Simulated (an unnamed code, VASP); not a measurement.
# One calculation of Nb2S2N, two programs

```
CELL_PARAMETERS angstrom
3.13075 0.00000 0.00000
-1.56537 2.71131 0.00000
0.00000 0.00000 36.11224
ATOMIC_POSITIONS crystal
Nb 0.33333 0.66667 0.50702
Nb 0.66667 0.33333 0.43449
N 0.00000 0.00000 0.47075
S 0.00000 0.00000 0.55289
S 0.00000 0.00000 0.38862
```

The cell was built by a generator and needn't be a form met in nature.

Alike in both runs: functional PBE; dispersion D3(BJ); k mesh 15 × 15 × 1; occupations gaussian, width 0.1 eV; no spin polarisation.

The unnamed code relaxed the structure, and its values are those at the end. VASP's run is a single point on that final structure, the one shown.

|  | VASP | unnamed code |
| --- | --- | --- |
| version | VASP 6.6.1 | unnamed code |
| potentials or method | VASP PAW PBE potentials, release 64 (Nb_sv, N, S) | scalar-relativistic, plane waves, PAW |
| plane-wave cutoff (eV) | 520 | 420 |
| valence electrons in the cell | 43 | 43 |

```csv
,VASP,unnamed code,unnamed code less VASP
gap on the k mesh at the Fermi level (eV),none,none,-
rms of the force components (eV/Å),0.020,0.001,-0.0190
"work function, face that differs most (eV)",5.63,5.66,+0.027
```

A gap of «none» marks a metal or a gap that the smearing closes. With one functional, cell and mesh, what is left measures potentials, basis and numerics.
